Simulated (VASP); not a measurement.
## From an unnamed-code input to VASP: TlI (distorted zincblende)

Unnamed-code input

```yaml
crystal:
  lattice:
    - [-0.0986, 3.8291, 3.8698]
    - [3.9159, -0.0778, 3.849]
    - [3.9164, 3.8088, -0.0783]
  atoms:
    - { symbol: Tl, position: [0.9993, 0.0006, 0.0146] }
    - { symbol: I, position: [0.2521, 0.244, 0.2482] }
kpoints:
  mp_grid: { grid: [6, 6, 6] }
hamiltonian:
  xc: pbe
scf:
  occupations: { method: fermi_dirac, width: 0.02 }
  n_extra_bands: 4
output:
  forces: true
  stress: true
  eigenvalues: true
```

Translate this input to VASP.



INCAR

```
LWAVE = .FALSE.
ENCUT = 520
SIGMA = 0.02
GGA = PE
LASPH = .TRUE.
EDIFF = 1E-7
LREAL = .FALSE.
ISIF = 2
NELM = 120
NBANDS = 17
PREC = Accurate
NSW = 0
IBRION = -1
LCHARG = .FALSE.
ISMEAR = -1
```

KPOINTS

```
KPOINTS created by Atomic Simulation Environment
0
Gamma
6 6 6
0 0 0
```

POSCAR

```
Tl I
 1.0000000000000000
    -0.0986000000000000    3.8290999999999999    3.8698000000000001
     3.9159000000000002   -0.0778000000000000    3.8490000000000002
     3.9163999999999999    3.8088000000000002   -0.0783000000000000
 Tl  I
   1   1
Cartesian
 -0.0390020000000000  3.8819814299999997  3.8682573599999999
  1.9026730199999999  1.8916770700000001  1.8952985200000001
```

VASP ran with the recommended PBE PAW datasets (20 valence electrons in the cell). Other inputs would serve too.

|  | unnamed code | VASP |
| --- | --- | --- |
| gap between bands v and c on the k mesh | 2.58 eV | 2.58 eV |
| least direct gap on the k mesh | 2.75 eV | 2.75 eV |
| pressure | 0.6 GPa | 0.6 GPa |
| largest force | 0.24 eV/Å | 0.24 eV/Å |

Each program uses its own PAW datasets. VASP's cell holds 20 valence electrons and the unnamed code's 30. The unnamed code's stress includes a Pulay correction; VASP's doesn't.

Time and hardware: the PBE single point behind this (2 atoms in its input) took 3.6 min of wall time on one MPI rank of Intel Xeon Platinum 8488C. Command: `mpirun -np 1 vasp_std`. The host was shared, so the time is rough.
